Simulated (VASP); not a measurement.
Level of theory: LDA (Ceperley-Alder, Perdew-Zunger), VASP's LDA PAW potentials (set 64) (plane waves; VASP).

Input for VASP

POSCAR:
```
CdGeAs2
6.9741660
 -0.4220010093   0.4220010093   0.8023903361
  0.4220010093  -0.4220010093   0.8023903361
  0.4220010093   0.4220010093  -0.8023903361
Cd Ge As
2 2 4
Cartesian
  0.4220010093  -0.4220010093   0.8023903361
 -0.0000000000   0.4220010093   0.4011951680
  0.0000000000   0.0000000000   0.8023903361
  0.4220010093   0.0000000000   0.4011951680
  0.1903321755   0.2110005046   1.0029879201
  0.2110005046  -0.1903321755   0.6017927521
  0.2316688337   0.2110005046   0.2005975840
  0.2110005046   0.6123331848  -0.2005975840
```

INCAR:
```
LASPH = T   ! aspherical one-centre terms
ISMEAR = 0   ! Gaussian
ICHARG = 11   ! fixed density
PREC = Accurate
LREAL = F   ! projection in real space or not
ENCUT = 400   ! plane-wave cut-off (eV)
ALGO = Normal   ! blocked Davidson
LCHARG = F
NELM = 100   ! most electronic steps
LWAVE = F
EDIFF = 1E-7   ! SCF stop (eV)
SIGMA = 0.05
LORBIT = 11   ! lm-projected
SYSTEM = CdGeAs2
LMAXMIX = 4
```

KPOINTS:
```
k-points along high-symmetry lines
10
Line-mode
Reciprocal
  0.000000   0.000000   0.000000 ! GAMMA
  0.000000  -0.000000   0.500000 ! X

  0.000000  -0.000000   0.500000 ! X
  0.250000   0.250000   0.250000 ! P

  0.250000   0.250000   0.250000 ! P
  0.000000   0.500000  -0.000000 ! N

  0.000000   0.500000  -0.000000 ! N
  0.000000   0.000000   0.000000 ! GAMMA

  0.000000   0.000000   0.000000 ! GAMMA
  0.500000   0.500000  -0.500000 ! M

  0.500000   0.500000  -0.500000 ! M
  0.320069   0.679931  -0.320069 ! S

 -0.320069   0.320069   0.320069 ! S_0
  0.000000   0.000000   0.000000 ! GAMMA

  0.000000  -0.000000   0.500000 ! X
 -0.140138   0.140138   0.500000 ! R

  0.500000   0.500000  -0.140138 ! G
  0.500000   0.500000  -0.500000 ! M
```

POTCAR, in this order: Cd Ge_d As (LDA.64 set). Program: vasp_std. Read from the step before: CHGCAR.

Output

### OSZICAR
```
       N       E                     dE             d eps       ncg     rms          rms(c)
DAV:   1     0.635136102396E+03    0.63514E+03   -0.29668E+04  9809   0.239E+03
DAV:   2     0.638791336434E+02   -0.57126E+03   -0.55728E+03  7791   0.727E+02
DAV:   3    -0.289565721674E+02   -0.92836E+02   -0.91119E+02  8894   0.170E+02
DAV:   4    -0.342010126115E+02   -0.52444E+01   -0.52229E+01  9126   0.463E+01
DAV:   5    -0.343128807337E+02   -0.11187E+00   -0.11172E+00  9139   0.685E+00
DAV:   6    -0.343163264920E+02   -0.34458E-02   -0.34450E-02  9334   0.113E+00
DAV:   7    -0.343164736216E+02   -0.14713E-03   -0.14712E-03  9782   0.202E-01
DAV:   8    -0.343164807989E+02   -0.71773E-05   -0.71772E-05 10198   0.385E-02
DAV:   9    -0.343164809138E+02   -0.11495E-06   -0.11511E-06  9086   0.466E-03
DAV:  10    -0.343164809177E+02   -0.38799E-08   -0.35695E-08  6013   0.898E-04
   1 F= -.34316481E+02 E0= -.34315846E+02  d E =-.127005E-02
```

File OUTCAR:
```
 val. band max:        3.2327885445   @ k =  -0.0356   0.0356   0.0356

 cond. band min:       3.2972129567   @ k =   0.0000   0.0000   0.0000



 k-point     1 :       0.0000    0.0000    0.0000
  band No.  band energies     occupation
      1     -21.8443      2.00000
      2     -21.8443      2.00000
      3     -21.8439      2.00000
      4     -21.8394      2.00000
      5     -21.8365      2.00000
      6     -21.8365      2.00000
      7     -21.8168      2.00000
      8     -21.8149      2.00000
      9     -21.8141      2.00000
     10     -21.8124      2.00000
     11      -9.9433      2.00000
     12      -7.7486      2.00000
     13      -7.7486      2.00000
     14      -7.7331      2.00000
     15      -6.2194      2.00000
     16      -5.3837      2.00000
     17      -5.3359      2.00000
     18      -5.3359      2.00000
     19      -5.2347      2.00000
     20      -5.1650      2.00000
     21      -5.1478      2.00000
     22      -5.1232      2.00000
     23      -4.8638      2.00000
     24      -4.8636      2.00000
     25      -4.8636      2.00000
     26      -3.6325      2.00000
     27      -1.1584      2.00000
     28      -0.9438      2.00000
     29      -0.9438      2.00000
     30      -0.5757      2.00000
     31      -0.1025      2.00000
     32       0.8811      2.00000
     33       0.8811      2.00000
     34       3.0332      2.00000
     35       3.0737      2.00000
     36       3.0737      2.00000
     37       3.2972      0.26330
     38       4.3548      0.00000
     39       4.8227      0.00000
     40       6.0587      0.00000
     41       6.0587      0.00000
     42       6.4147      0.00000
     43       7.1794      0.00000

 k-point     2 :       0.0000    0.0000    0.0556
  band No.  band energies     occupation
      1     -21.8443      2.00000
      2     -21.8442      2.00000
      3     -21.8438      2.00000
      4     -21.8393      2.00000
      5     -21.8365      2.00000
      6     -21.8364      2.00000
...
```

The density is held fixed in this step, so its total energy and stress have no physical meaning.

The compound is CdGeAs2 in the chalcopyrite structure. It was relaxed first.
